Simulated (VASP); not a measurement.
Level of theory: PBEsol GGA, VASP's PBE PAW potentials (set 64) (plane waves; VASP 6.6.1).

VASP ran on this input.

INCAR:
```
# general
SYSTEM   =  Mg3Sb2
PREC     =  Accurate
ENCUT    =  400
LREAL    =  .FALSE.   # projection in real space or not
LASPH    =  .TRUE.
NBANDS   =  36

# electronic loop
EDIFF    =  1E-7
NELM     =  100   # most electronic steps
ALGO     =  Normal   # blocked Davidson
LMAXMIX  =  4   # l cut-off of mixed one-centre charges

# smearing
ISMEAR   =  0   # Gaussian
SIGMA    =  0.01

# functional
GGA      =  PS   # PBEsol

# output
LWAVE    =  .FALSE.
LCHARG   =  .FALSE.
NEDOS    =  1001

# other
LOPTICS  =  .TRUE.
CSHIFT   =  0.1
```

**POSCAR**
```
Mg3Sb2
1.0
  4.5599484047   0.0000000000   0.0000000000
 -2.2799742023   3.9490309884   0.0000000000
  0.0000000000   0.0000000000   7.1712949707
Mg Sb
3 2
Cart
  0.0000000000   0.0000000000   0.0000000000
 -0.0000022799   2.6326886419   4.5383027962
  2.2799764823   1.3163423465   2.6329921745
 -0.0000022799   2.6326886419   1.6071354873
  2.2799764823   1.3163423465   5.5641594834
```

**KPOINTS**
```
Automatic mesh
0
Gamma
13 13 7
0 0 0
```

POTCAR, in this order: Mg Sb (PBE.64 set). Program: vasp_std.

What VASP printed:

### OSZICAR
```
       N       E                     dE             d eps       ncg     rms          rms(c)
DAV:   1     0.285999369263E+02    0.28600E+02   -0.38086E+03  9096   0.271E+02
DAV:   2    -0.144605217935E+02   -0.43060E+02   -0.39743E+02 10972   0.593E+01
DAV:   3    -0.167674086948E+02   -0.23069E+01   -0.22737E+01 11104   0.127E+01
DAV:   4    -0.167887211499E+02   -0.21312E-01   -0.21307E-01 10740   0.140E+00
DAV:   5    -0.167890111274E+02   -0.28998E-03   -0.28997E-03 10788   0.173E-01    0.430E+00
DAV:   6    -0.162787066874E+02    0.51030E+00   -0.14803E-01  9968   0.125E+00    0.249E+00
DAV:   7    -0.161642494647E+02    0.11446E+00   -0.15974E-01 10748   0.111E+00    0.921E-01
DAV:   8    -0.161610129425E+02    0.32365E-02   -0.20071E-02  9704   0.372E-01    0.206E-01
DAV:   9    -0.161609609113E+02    0.52031E-04   -0.45109E-04 10912   0.815E-02    0.662E-02
DAV:  10    -0.161609486812E+02    0.12230E-04   -0.73900E-05 10204   0.274E-02    0.233E-02
DAV:  11    -0.161609466654E+02    0.20158E-05   -0.70343E-06 10448   0.868E-03    0.129E-02
DAV:  12    -0.161609460292E+02    0.63615E-06   -0.15684E-06 10400   0.323E-03    0.579E-03
DAV:  13    -0.161609461824E+02   -0.15322E-06   -0.21213E-07 10492   0.118E-03    0.768E-04
DAV:  14    -0.161609461624E+02    0.20010E-07   -0.16332E-08  6984   0.366E-04
   1 F= -.16160946E+02 E0= -.16160946E+02  d E =-.206992E-23
 imaginary and real dielectric function
```

### OUTCAR
```
------------------------ aborting loop because EDIFF is reached ----------------------------------------
  FORCE on cell =-STRESS in cart. coord.  units (eV):
  Direction    XX          YY          ZZ          XY          YZ          ZX
  --------------------------------------------------------------------------------------
  Total       -0.0689777     -0.0689777      0.1203909     -0.0000000      0.0000000     -0.0000000
  in kB       -0.8557983     -0.8557982      1.4936753     -0.0000000      0.0000000     -0.0000000
  external PRESSURE =      -0.0726404 kB  Pullay stress =       0.0000000 kB
  volume of cell :      129.14
      direct lattice vectors                 reciprocal lattice vectors
     4.559948405  0.000000000  0.000000000     0.219300727  0.126613339  0.000000000
    -2.279974202  3.949030988  0.000000000     0.000000000  0.253226678  0.000000000
     0.000000000  0.000000000  7.171294971     0.000000000  0.000000000  0.139444829
 POSITION                                       TOTAL-FORCE (eV/Angst)
 -----------------------------------------------------------------------------------
      0.00000      0.00000      0.00000        -0.000000      0.000000      0.000000
     -0.00000      2.63269      4.53830        -0.000000      0.000000     -0.001989
      2.27998      1.31634      2.63299        -0.000000      0.000000      0.001989
     -0.00000      2.63269      1.60714         0.000000      0.000000     -0.015341
      2.27998      1.31634      5.56416         0.000000     -0.000000      0.015341
 -----------------------------------------------------------------------------------
    total drift:                                0.000000     -0.000000     -0.000000
  FREE ENERGIE OF THE ION-ELECTRON SYSTEM (eV)
  ---------------------------------------------------
  free  energy   TOTEN  =       -16.1609461624 eV

  energy  without entropy=      -16.1609461624  energy(sigma->0) =      -16.16094616

 plasma frequency squared (from intraband transitions) (eV^2)
  --------------------------------------------------------------------------------------
       0.000       0.000       0.000
       0.000       0.000       0.000
       0.000       0.000       0.000

 plasma frequency squared (from interband transitions, int dw w eps(2)(w)) (eV^2)
  --------------------------------------------------------------------------------------
     173.697       0.000       0.000      -0.000      -0.000       0.000
       0.000       0.000     173.697       0.000      -0.000      -0.000
      -0.000      -0.000      -0.000       0.000     173.163       0.000
```
(Selected blocks of OUTCAR.)

File OUTCAR:
```
 val. band max:        4.5524761162   @ k =   0.0000   0.0000   0.0000

 cond. band min:       4.6865250914   @ k =   0.0000   0.3846   0.2857


 Fermi energy:         4.6175282692

 k-point     1 :       0.0000    0.0000    0.0000
  band No.  band energies     occupation
      1      -5.9065      2.00000
      2      -4.6001      2.00000
      3      -0.4918      2.00000
      4       3.3623      2.00000
      5       3.3623      2.00000
      6       4.0906      2.00000
      7       4.0906      2.00000
      8       4.5525      2.00000
      9       5.6226      0.00000
     10       5.6680      0.00000
     11       7.5157      0.00000
     12       7.5157      0.00000
     13       8.3524      0.00000
     14       8.5718      0.00000
     15       8.5718      0.00000
     16       9.4834      0.00000
     17       9.4834      0.00000
     18       9.5700      0.00000
     19       9.9945      0.00000
     20       9.9945      0.00000
     21      10.3956      0.00000
     22      10.9913      0.00000
     23      11.3366      0.00000
     24      15.5631      0.00000
     25      15.5632      0.00000
     26      16.4465      0.00000
     27      16.4466      0.00000
     28      16.7214      0.00000
     29      16.7642      0.00000
     30      17.0673      0.00000
     31      17.0673      0.00000
     32      17.5902      0.00000
     33      17.5903      0.00000
     34      19.7573      0.00000
     35      19.8196      0.00000
     36      21.7633      0.00000

 k-point     2 :       0.0769    0.0000    0.0000
  band No.  band energies     occupation
      1      -5.8647      2.00000
      2      -4.5756      2.00000
      3      -0.4401      2.00000
      4       2.9238      2.00000
      5       3.2307      2.00000
      6       3.6615      2.00000
      7       4.1044      2.00000
      8       4.4935      2.00000
      9       6.0240      0.00000
     10       6.0818      0.00000
     11       7.2147      0.00000
     12       7.6081      0.00000
...
```

Unless said otherwise, spin-orbit coupling is left out, though it shifts the bands of the heavy elements here.

The structure comes from a measured Mg3Sb2 entry (P-3m1) of the Crystallography Open Database, whose conditions weren't checked. It was relaxed first.
